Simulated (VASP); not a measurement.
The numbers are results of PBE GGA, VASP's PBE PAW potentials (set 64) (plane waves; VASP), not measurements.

Input for VASP

POSCAR:
```
GdScO3
1
    5.8143480000     0.0000000000     0.0000000000
    0.0000000000     8.0421860000     0.0000000000
    0.0000000000     0.0000000000     5.5451830000
Gd Sc O
4 4 12
Direct
  0.0603400000   0.7500000000   0.9811400000
  0.9396600000   0.2500000000   0.0188600000
  0.4396600000   0.2500000000   0.4811400000
  0.5603400000   0.7500000000   0.5188600000
  0.5000000000   0.5000000000   0.0000000000
  0.0000000000   0.5000000000   0.5000000000
  0.0000000000   0.0000000000   0.5000000000
  0.5000000000   0.0000000000   0.0000000000
  0.3038500000   0.5650200000   0.6935700000
  0.6961500000   0.4349800000   0.3064300000
  0.1961500000   0.4349800000   0.1935700000
  0.8038500000   0.5650200000   0.8064300000
  0.8038500000   0.9349800000   0.8064300000
  0.1961500000   0.0650200000   0.1935700000
  0.6961500000   0.0650200000   0.3064300000
  0.3038500000   0.9349800000   0.6935700000
  0.5516600000   0.2500000000   0.8762900000
  0.4483400000   0.7500000000   0.1237100000
  0.9483400000   0.7500000000   0.3762900000
  0.0516600000   0.2500000000   0.6237100000
```

File KPOINTS:
```
Automatic mesh
0
Gamma
1 1 1
0 0 0
```

INCAR:
```
SYSTEM = GdScO3
PREC = Accurate
ENCUT = 240
EDIFF = 1E-6
NELM = 100
ALGO = Normal
LREAL = Auto
LASPH = .TRUE.
ISMEAR = 0
SIGMA = 0.02
GGA = PE
LMAXMIX = 6
LWAVE = .FALSE.
LCHARG = .FALSE.
ISIF = 3
IBRION = 2
NSW = 50
EDIFFG = -0.01
```

POTCAR, in this order: Gd_3 Sc_sv O (PBE.64 set). Program: vasp_std.

The resulting files:

**OUTCAR**
```
 ion  position               nearest neighbor table
   1  0.060  0.750  0.981-  19 2.29  13 2.32  12 2.32  18 2.39   9 2.60  16 2.60   5 3.25   8 3.25
                             7 3.36   6 3.36   6 3.53   7 3.53
   2  0.940  0.250  0.019-  20 2.29  14 2.32  11 2.32  17 2.39  10 2.60  15 2.60   5 3.25   8 3.25
                             7 3.36   6 3.36   6 3.53   7 3.53
   3  0.440  0.250  0.481-  17 2.29  15 2.32  10 2.32  20 2.39  14 2.60  11 2.60   6 3.25   7 3.25
                             5 3.36   8 3.36   5 3.53   8 3.53
   4  0.560  0.750  0.519-  18 2.29  16 2.32   9 2.32  19 2.39  13 2.60  12 2.60   6 3.25   7 3.25
                             5 3.36   8 3.36   5 3.53   8 3.53
   5  0.500  0.500  0.000-   9 2.11  10 2.11  11 2.13  12 2.13  17 2.15  18 2.15   1 3.25   2 3.25
                             3 3.36   4 3.36   4 3.53   3 3.53
   6  0.000  0.500  0.500-  11 2.11  12 2.11   9 2.13  10 2.13  19 2.15  20 2.15   3 3.25   4 3.25
                             1 3.36   2 3.36   2 3.53   1 3.53
   7  0.000  0.000  0.500-  13 2.11  14 2.11  15 2.13  16 2.13  19 2.15  20 2.15   3 3.25   4 3.25
                             1 3.36   2 3.36   2 3.53   1 3.53
   8  0.500  0.000  0.000-  15 2.11  16 2.11  13 2.13  14 2.13  17 2.15  18 2.15   1 3.25   2 3.25
                             3 3.36   4 3.36   4 3.53   3 3.53
   9  0.304  0.565  0.694-   5 2.11   6 2.13   4 2.32   1 2.60
  10  0.696  0.435  0.306-   5 2.11   6 2.13   3 2.32   2 2.60
  11  0.196  0.435  0.194-   6 2.11   5 2.13   2 2.32   3 2.60
  12  0.804  0.565  0.806-   6 2.11   5 2.13   1 2.32   4 2.60
  13  0.804  0.935  0.806-   7 2.11   8 2.13   1 2.32   4 2.60
  14  0.196  0.065  0.194-   7 2.11   8 2.13   2 2.32   3 2.60
  15  0.696  0.065  0.306-   8 2.11   7 2.13   3 2.32   2 2.60
  16  0.304  0.935  0.694-   8 2.11   7 2.13   4 2.32   1 2.60
  17  0.552  0.250  0.876-   5 2.15   8 2.15   3 2.29   2 2.39
  18  0.448  0.750  0.124-   5 2.15   8 2.15   4 2.29   1 2.39
  19  0.948  0.750  0.376-   6 2.15   7 2.15   1 2.29   4 2.39
  20  0.052  0.250  0.624-   6 2.15   7 2.15   2 2.29   3 2.39
  LATTYP: Found a simple orthorhombic cell.
 ALAT       =     5.5451830000
 B/A-ratio  =     1.0485403277
 C/A-ratio  =     1.4503012795
 Subroutine PRICEL returns:
 Original cell was already a primitive cell.
 Subroutine GETGRP returns: Found  8 space group operations
The static configuration has the point symmetry S_2 .
 The point group associated with its full space group is D_2h.
The dynamic configuration has the point symmetry S_2 .
 Subroutine INISYM returns: Found  8 space group operations
...
```

**OSZICAR**
```
...
DAV:   3    -0.192965830358E+03    0.81419E-03   -0.26654E-03   292   0.304E-01    0.283E-01
DAV:   4    -0.192965633557E+03    0.19680E-03   -0.79036E-04   268   0.135E-01    0.917E-02
DAV:   5    -0.192965642569E+03   -0.90126E-05   -0.11667E-04   260   0.517E-02    0.333E-02
DAV:   6    -0.192965641951E+03    0.61853E-06   -0.71400E-06   228   0.165E-02
  15 F= -.19296564E+03 E0= -.19296564E+03  d E =-.136355E-01
       N       E                     dE             d eps       ncg     rms          rms(c)
DAV:   1    -0.192958804918E+03    0.68377E-02   -0.46245E+00   182   0.827E+00    0.108E+00
DAV:   2    -0.192971466555E+03   -0.12662E-01   -0.14883E-01   284   0.182E+00    0.568E-01
DAV:   3    -0.192970583883E+03    0.88267E-03   -0.29456E-03   292   0.314E-01    0.294E-01
DAV:   4    -0.192970367536E+03    0.21635E-03   -0.85569E-04   268   0.140E-01    0.965E-02
DAV:   5    -0.192970376997E+03   -0.94607E-05   -0.12769E-04   268   0.538E-02    0.355E-02
DAV:   6    -0.192970376379E+03    0.61820E-06   -0.77689E-06   236   0.168E-02
  16 F= -.19297038E+03 E0= -.19297038E+03  d E =-.183699E-01
       N       E                     dE             d eps       ncg     rms          rms(c)
DAV:   1    -0.192970211248E+03    0.16575E-03   -0.48695E+00   182   0.906E+00    0.110E+00
DAV:   2    -0.192980485169E+03   -0.10274E-01   -0.16989E-01   268   0.192E+00    0.689E-01
DAV:   3    -0.192978230359E+03    0.22548E-02   -0.51501E-03   276   0.442E-01    0.305E-01
DAV:   4    -0.192977873239E+03    0.35712E-03   -0.13750E-03   268   0.193E-01    0.963E-02
DAV:   5    -0.192977887773E+03   -0.14534E-04   -0.27196E-04   284   0.808E-02    0.446E-02
DAV:   6    -0.192977887222E+03    0.55167E-06   -0.24874E-05   260   0.297E-02    0.217E-02
DAV:   7    -0.192977888813E+03   -0.15916E-05   -0.77475E-06   236   0.127E-02    0.476E-03
DAV:   8    -0.192977888455E+03    0.35810E-06   -0.16272E-06   140   0.786E-03
  17 F= -.19297789E+03 E0= -.19297789E+03  d E =-.751208E-02
       N       E                     dE             d eps       ncg     rms          rms(c)
DAV:   1    -0.192977858695E+03    0.30118E-04   -0.74756E-02   182   0.112E+00    0.137E-01
DAV:   2    -0.192978016114E+03   -0.15742E-03   -0.25960E-03   268   0.240E-01    0.854E-02
DAV:   3    -0.192977980656E+03    0.35459E-04   -0.86600E-05   276   0.558E-02    0.371E-02
DAV:   4    -0.192977976178E+03    0.44772E-05   -0.20039E-05   260   0.239E-02    0.123E-02
DAV:   5    -0.192977977015E+03   -0.83628E-06   -0.37590E-06   172   0.106E-02
  18 F= -.19297798E+03 E0= -.19297798E+03  d E =-.760064E-02
       N       E                     dE             d eps       ncg     rms          rms(c)
DAV:   1    -0.192980019686E+03   -0.20435E-02   -0.14473E+00   198   0.495E+00    0.817E-01
DAV:   2    -0.192980779973E+03   -0.76029E-03   -0.48914E-02   252   0.980E-01    0.428E-01
DAV:   3    -0.192979865377E+03    0.91460E-03   -0.42371E-03   276   0.312E-01    0.110E-01
DAV:   4    -0.192979790836E+03    0.74541E-04   -0.49648E-04   268   0.117E-01    0.835E-02
DAV:   5    -0.192979779700E+03    0.11136E-04   -0.67180E-05   260   0.384E-02    0.518E-02
DAV:   6    -0.192979773927E+03    0.57733E-05   -0.79205E-06   244   0.155E-02    0.131E-02
DAV:   7    -0.192979772954E+03    0.97309E-06   -0.19096E-06   132   0.966E-03
  19 F= -.19297977E+03 E0= -.19297977E+03  d E =-.179594E-02
       N       E                     dE             d eps       ncg     rms          rms(c)
DAV:   1    -0.192979934848E+03   -0.16092E-03   -0.71863E-02   198   0.110E+00    0.183E-01
DAV:   2    -0.192979969539E+03   -0.34691E-04   -0.24425E-03   252   0.222E-01    0.953E-02
DAV:   3    -0.192979928071E+03    0.41469E-04   -0.20488E-04   276   0.689E-02    0.249E-02
DAV:   4    -0.192979926269E+03    0.18015E-05   -0.24810E-05   268   0.265E-02    0.186E-02
DAV:   5    -0.192979927240E+03   -0.97090E-06   -0.27431E-06   148   0.873E-03
  20 F= -.19297993E+03 E0= -.19297993E+03  d E =-.195023E-02
       N       E                     dE             d eps       ncg     rms          rms(c)
DAV:   1    -0.192979749983E+03    0.17629E-03   -0.10186E+00   190   0.396E+00    0.458E-01
DAV:   2    -0.192982366720E+03   -0.26167E-02   -0.32420E-02   268   0.849E-01    0.295E-01
DAV:   3    -0.192982179046E+03    0.18767E-03   -0.85438E-04   300   0.170E-01    0.133E-01
DAV:   4    -0.192982138547E+03    0.40499E-04   -0.20076E-04   268   0.744E-02    0.288E-02
DAV:   5    -0.192982140836E+03   -0.22893E-05   -0.38018E-05   236   0.314E-02    0.122E-02
DAV:   6    -0.192982141674E+03   -0.83780E-06   -0.49691E-06   220   0.100E-02
  21 F= -.19298214E+03 E0= -.19298214E+03  d E =-.221443E-02
       N       E                     dE             d eps       ncg     rms          rms(c)
DAV:   1    -0.192981843431E+03    0.29741E-03   -0.24431E-01   190   0.194E+00    0.225E-01
DAV:   2    -0.192982474483E+03   -0.63105E-03   -0.78200E-03   268   0.417E-01    0.145E-01
DAV:   3    -0.192982428643E+03    0.45840E-04   -0.19915E-04   292   0.842E-02    0.645E-02
DAV:   4    -0.192982419984E+03    0.86590E-05   -0.46057E-05   276   0.356E-02    0.144E-02
DAV:   5    -0.192982421059E+03   -0.10755E-05   -0.84454E-06   236   0.152E-02    0.575E-03
DAV:   6    -0.192982421346E+03   -0.28740E-06   -0.76200E-07   124   0.489E-03
  22 F= -.19298242E+03 E0= -.19298242E+03  d E =-.249411E-02
       N       E                     dE             d eps       ncg     rms          rms(c)
DAV:   1    -0.192982654227E+03   -0.23317E-03   -0.19255E-01   182   0.158E+00    0.162E-01
DAV:   2    -0.192983160866E+03   -0.50664E-03   -0.57158E-03   252   0.348E-01    0.102E-01
DAV:   3    -0.192983139288E+03    0.21578E-04   -0.14790E-04   284   0.670E-02    0.511E-02
DAV:   4    -0.192983132445E+03    0.68429E-05   -0.37237E-05   252   0.277E-02    0.143E-02
DAV:   5    -0.192983132976E+03   -0.53079E-06   -0.77658E-06   228   0.140E-02
  23 F= -.19298313E+03 E0= -.19298313E+03  d E =-.711630E-03
       N       E                     dE             d eps       ncg     rms          rms(c)
DAV:   1    -0.192982474743E+03    0.65770E-03   -0.42196E-01   182   0.234E+00    0.240E-01
DAV:   2    -0.192983585911E+03   -0.11112E-02   -0.12526E-02   252   0.514E-01    0.151E-01
DAV:   3    -0.192983538602E+03    0.47309E-04   -0.31598E-04   292   0.974E-02    0.749E-02
DAV:   4    -0.192983524197E+03    0.14405E-04   -0.79188E-05   236   0.405E-02    0.210E-02
DAV:   5    -0.192983525385E+03   -0.11877E-05   -0.17561E-05   260   0.209E-02    0.814E-03
DAV:   6    -0.192983525649E+03   -0.26456E-06   -0.16571E-06   148   0.662E-03
  24 F= -.19298353E+03 E0= -.19298353E+03  d E =-.110430E-02
       N       E                     dE             d eps       ncg     rms          rms(c)
DAV:   1    -0.192983659002E+03   -0.13362E-03   -0.10594E-01   182   0.151E+00    0.232E-01
DAV:   2    -0.192983851278E+03   -0.19228E-03   -0.41914E-03   284   0.324E-01    0.126E-01
DAV:   3    -0.192983754372E+03    0.96906E-04   -0.12652E-04   284   0.698E-02    0.516E-02
DAV:   4    -0.192983738820E+03    0.15553E-04   -0.35013E-05   292   0.314E-02    0.167E-02
DAV:   5    -0.192983739057E+03   -0.23745E-06   -0.43168E-06   204   0.111E-02
  25 F= -.19298374E+03 E0= -.19298374E+03  d E =-.213408E-03
       N       E                     dE             d eps       ncg     rms          rms(c)
DAV:   1    -0.192983742701E+03   -0.38815E-05   -0.15033E-03   182   0.180E-01    0.286E-02
DAV:   2    -0.192983745723E+03   -0.30224E-05   -0.63191E-05   292   0.445E-02    0.149E-02
DAV:   3    -0.192983744303E+03    0.14200E-05   -0.11942E-06   121   0.909E-03    0.607E-03
DAV:   4    -0.192983744043E+03    0.26004E-06   -0.11494E-06    91   0.680E-03
  26 F= -.19298374E+03 E0= -.19298374E+03  d E =-.218394E-03
```

OUTCAR:
```
------------------------ aborting loop because EDIFF is reached ----------------------------------------
  FORCE on cell =-STRESS in cart. coord.  units (eV):
  Direction    XX          YY          ZZ          XY          YZ          ZX
  --------------------------------------------------------------------------------------
  Total        0.0513642      0.0487602      0.0542865      0.0000000      0.0000000      0.0000000
  in kB        0.4004603      0.3801582      0.4232439      0.0000000      0.0000000      0.0000000
  external PRESSURE =       0.4012875 kB  Pullay stress =       0.0000000 kB
  volume of cell :      205.50
      direct lattice vectors                 reciprocal lattice vectors
     5.542479039  0.000000000 -0.000000000     0.180424679  0.000000000 -0.000000000
     0.000000000  7.358748071  0.000000000     0.000000000  0.135892680  0.000000000
     0.000000000  0.000000000  5.038531573     0.000000000  0.000000000  0.198470524
  FREE ENERGIE OF THE ION-ELECTRON SYSTEM (eV)
  ---------------------------------------------------
  free  energy   TOTEN  =      -192.9837440434 eV

  energy  without entropy=     -192.9837440434  energy(sigma->0) =     -192.98374404

 reached required accuracy - stopping structural energy minimisation
```
(Selected blocks of OUTCAR.)

**CONTCAR**
```
GdScO3
   1.00000000000000
     5.5424790388116811    0.0000000000000000   -0.0000000000000000
     0.0000000000000000    7.3587480709477182    0.0000000000000000
     0.0000000000000000    0.0000000000000000    5.0385315734462930
  Gd              Sc              O
     4     4    12
Direct
     0.0818380947158407    0.7500000000000000    0.9751237544244181
     0.9181619052841590    0.2500000000000000    0.0248762455755818
     0.4181619052841593    0.2500000000000000    0.4751237544244182
     0.5818380947158410    0.7500000000000000    0.5248762455755819
     0.5000000000000000    0.5000000000000000    0.0000000000000000
     0.0000000000000000    0.5000000000000000    0.5000000000000000
     0.0000000000000000    0.0000000000000000    0.5000000000000000
     0.5000000000000000    0.0000000000000000    0.0000000000000000
     0.3096320397935443    0.5671990595722490    0.6791487332751743
     0.6903679602064556    0.4328009404277509    0.3208512667248259
     0.1903679602064557    0.4328009404277509    0.1791487332751742
     0.8096320397935444    0.5671990595722490    0.8208512667248257
     0.8096320397935444    0.9328009404277510    0.8208512667248257
     0.1903679602064557    0.0671990595722490    0.1791487332751742
     0.6903679602064556    0.0671990595722490    0.3208512667248259
     0.3096320397935443    0.9328009404277510    0.6791487332751743
     0.5570919759709975    0.2500000000000000    0.8697189618344705
     0.4429080240290026    0.7500000000000000    0.1302810381655293
     0.9429080240290025    0.7500000000000000    0.3697189618344707
     0.0570919759709974    0.2500000000000000    0.6302810381655295
```

**OUTCAR**
```
 val. band max:        4.2011710045   @ k =   0.0000   0.0000   0.0000

 cond. band min:       8.7833941263   @ k =   0.0000   0.0000   0.0000


 Fermi energy:         4.3242145863

 k-point     1 :       0.0000    0.0000    0.0000
  band No.  band energies     occupation
      1     -42.1401      2.00000
      2     -42.1309      2.00000
      3     -42.1241      2.00000
      4     -42.1136      2.00000
      5     -21.4976      2.00000
      6     -21.4038      2.00000
      7     -21.3727      2.00000
      8     -21.3337      2.00000
      9     -21.3027      2.00000
     10     -21.2198      2.00000
     11     -21.0550      2.00000
     12     -21.0389      2.00000
     13     -21.0364      2.00000
     14     -20.9485      2.00000
     15     -20.9369      2.00000
     16     -20.8973      2.00000
     17     -15.9678      2.00000
     18     -15.8128      2.00000
     19     -15.7042      2.00000
     20     -15.5660      2.00000
     21     -15.5083      2.00000
     22     -14.8531      2.00000
     23     -14.5497      2.00000
     24     -14.4364      2.00000
     25     -14.4243      2.00000
     26     -14.2805      2.00000
     27     -14.2429      2.00000
     28     -14.1676      2.00000
     29     -13.2420      2.00000
     30     -12.7123      2.00000
     31     -11.9151      2.00000
     32     -11.7294      2.00000
     33     -11.6040      2.00000
     34     -11.5639      2.00000
     35     -10.9567      2.00000
     36     -10.9039      2.00000
     37     -10.7722      2.00000
     38     -10.4976      2.00000
     39      -9.8355      2.00000
     40      -9.7539      2.00000
     41      -0.6725      2.00000
     42      -0.0108      2.00000
     43       0.1404      2.00000
     44       0.2687      2.00000
     45       0.3954      2.00000
     46       0.6184      2.00000
     47       0.9068      2.00000
     48       0.9169      2.00000
     49       1.2281      2.00000
     50       1.3308      2.00000
     51       1.5065      2.00000
...
```

The 4f electrons are frozen in the core of the lanthanide potential, so 4f levels, which can set the real gap, and their magnetism are missing. At this cut-off the stress carries a Pulay error, which pulls relaxed volumes low. Energy and stress use the plane-wave basis of the starting cell.

The structure comes from a computed database's GdScO3 entry; how it stands against other phases isn't given here. This run relaxes it. Symmetry was kept, so distortions that lower it aren't found. The k-mesh is coarse (spacing up to 1.25 per Å, 2π included), so the numbers may not be converged in it. The run is one of a series of settings (EDIFFG = -0.01, ENCUT = 240, IBRION = 2, ISIF = 3, ISPIN removed, the spin start removed, NSW = 50, KPOINTS 1×1×1 Γ-centred mesh, POTCAR Gd_3 Sc_sv O (PBE.64 set) against the base run), some of them coarse on purpose.
